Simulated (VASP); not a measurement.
These are PBE GGA, VASP's PBE PAW potentials (set 64) (plane waves; VASP) values and carry that method's errors.

A VASP calculation is set up with these files.

**INCAR**
```
AMIX = 1.0
LMAXMIX = 4   # l cut-off of mixed one-centre charges
ISMEAR = 0   # Gaussian
PREC = Accurate
LREAL = .False.
SYSTEM = InSb
ALGO = Normal
ENCUT = 400   # plane-wave cut-off (eV)
NELM = 100
SIGMA = 0.05   # width (eV)
ISIF = 2   # forces and stress, cell fixed
LASPH = .True.   # aspherical one-centre terms
EDIFF = 1E-6
LCHARG = .False.
BMIX = 0.0001
LWAVE = .False.
IMIX = 4
GGA = PE   # PBE
```

**KPOINTS**
```
Automatic mesh
0
Gamma
6 6 6
0 0 0
```

**POSCAR**
```
InSb
1
    0.0000000000     3.3048000000     3.3048000000
    3.3048000000     0.0000000000     3.3048000000
    3.3048000000     3.3048000000     0.0000000000
In Sb
1 1
Direct
  0.0000000000   0.0000000000   0.0000000000
  0.2500000000   0.2500000000   0.2500000000
```

POTCAR, in this order: In_d Sb (PBE.64 set). Program: vasp_std.

Output of the run:

OSZICAR:
```
       N       E                     dE             d eps       ncg     rms          rms(c)
DAV:   1     0.101388613747E+03    0.10139E+03   -0.69050E+03   416   0.110E+03
DAV:   2    -0.350914723125E+00   -0.10174E+03   -0.99399E+02   436   0.279E+02
DAV:   3    -0.685760203261E+01   -0.65067E+01   -0.64753E+01   556   0.801E+01
DAV:   4    -0.702595920414E+01   -0.16836E+00   -0.16832E+00   505   0.153E+01
DAV:   5    -0.703252710760E+01   -0.65679E-02   -0.65678E-02   590   0.230E+00    0.381E+00
DAV:   6    -0.706537309790E+01   -0.32846E-01   -0.16551E+00   577   0.203E+01    0.206E+00
DAV:   7    -0.694122553009E+01    0.12415E+00   -0.83093E-01   560   0.137E+01    0.123E+00
DAV:   8    -0.693068027367E+01    0.10545E-01   -0.56503E-02   554   0.408E+00    0.505E-01
DAV:   9    -0.693108751221E+01   -0.40724E-03   -0.49405E-03   456   0.778E-01    0.129E-01
DAV:  10    -0.693095399749E+01    0.13351E-03   -0.76253E-04   577   0.413E-01    0.131E-01
DAV:  11    -0.693094598950E+01    0.80080E-05   -0.43766E-05   552   0.109E-01    0.105E-01
DAV:  12    -0.693094326582E+01    0.27237E-05   -0.64105E-06   497   0.398E-02    0.450E-02
DAV:  13    -0.693094473946E+01   -0.14736E-05   -0.34049E-06   441   0.168E-02    0.119E-02
DAV:  14    -0.693094510659E+01   -0.36713E-06   -0.28419E-07   238   0.331E-03
   1 F= -.69309451E+01 E0= -.69307666E+01  d E =-.357089E-03
```

### OUTCAR
```
------------------------ aborting loop because EDIFF is reached ----------------------------------------
  FORCE on cell =-STRESS in cart. coord.  units (eV):
  Direction    XX          YY          ZZ          XY          YZ          ZX
  --------------------------------------------------------------------------------------
  Total        0.2073918      0.2073918      0.2073918      0.0000000      0.0000000     -0.0000000
  in kB        4.6029545      4.6029545      4.6029545      0.0000000      0.0000000     -0.0000000
  external PRESSURE =       4.6029545 kB  Pullay stress =       0.0000000 kB
  volume of cell :       72.19
      direct lattice vectors                 reciprocal lattice vectors
     0.000000000  3.304800000  3.304800000    -0.151295086  0.151295086  0.151295086
     3.304800000  0.000000000  3.304800000     0.151295086 -0.151295086  0.151295086
     3.304800000  3.304800000  0.000000000     0.151295086  0.151295086 -0.151295086
  FREE ENERGIE OF THE ION-ELECTRON SYSTEM (eV)
  ---------------------------------------------------
  free  energy   TOTEN  =        -6.9309451066 eV

  energy  without entropy=       -6.9305880179  energy(sigma->0) =       -6.93076656
```
(Selected blocks of OUTCAR.)

OUTCAR:
```
 val. band max:        4.5001989692   @ k =   0.0000   0.0000   0.0000

 cond. band min:       4.9348198705   @ k =   0.5000   0.0000   0.0000


 Fermi energy:         4.5154269550

 k-point     1 :       0.0000    0.0000    0.0000
  band No.  band energies     occupation
      1      -9.9952      2.00000
      2      -9.9952      2.00000
      3      -9.9952      2.00000
      4      -9.9259      2.00000
      5      -9.9259      2.00000
      6      -5.8525      2.00000
      7       3.9711      2.00000
      8       4.5002      1.33334
      9       4.5002      1.33334
     10       4.5002      1.33332
     11       7.4605      0.00000
     12       7.4605      0.00000
     13       7.4605      0.00000

 k-point     2 :       0.1667    0.0000    0.0000
  band No.  band energies     occupation
      1     -10.0043      2.00000
      2      -9.9908      2.00000
      3      -9.9908      2.00000
      4      -9.9261      2.00000
      5      -9.9261      2.00000
      6      -5.6254      2.00000
      7       2.0312      2.00000
      8       4.1979      2.00000
      9       4.1979      2.00000
     10       5.3219      0.00000
     11       7.8812      0.00000
     12       7.8812      0.00000
     13       8.1055      0.00000

 k-point     3 :       0.3333    0.0000    0.0000
  band No.  band energies     occupation
      1     -10.0225      2.00000
      2      -9.9832      2.00000
      3      -9.9832      2.00000
      4      -9.9254      2.00000
      5      -9.9254      2.00000
      6      -5.0450      2.00000
      7       0.0533      2.00000
      8       3.7567      2.00000
      9       3.7567      2.00000
     10       5.0875      0.00000
     11       8.2827      0.00000
     12       8.2827      0.00000
     13      10.0993      0.00000

 k-point     4 :       0.5000    0.0000    0.0000
  band No.  band energies     occupation
      1     -10.0315      2.00000
      2      -9.9801      2.00000
      3      -9.9801      2.00000
...
```

Unless said otherwise, spin-orbit coupling is left out, though it shifts the bands of the heavy elements here.

The compound is InSb in the zinc blende structure. The cell was not relaxed at this level. The printed band edges don't bound a true gap: the threefold level at Γ is only partly filled, so the gap is zero. PBE puts the s-like conduction level below the p-like valence top at Γ, whereas real InSb is a semiconductor with a small direct gap. The run is one of a series of settings (AMIX = 1.0, BMIX = 0.0001, IMIX = 4 against the base run), some of them coarse on purpose.
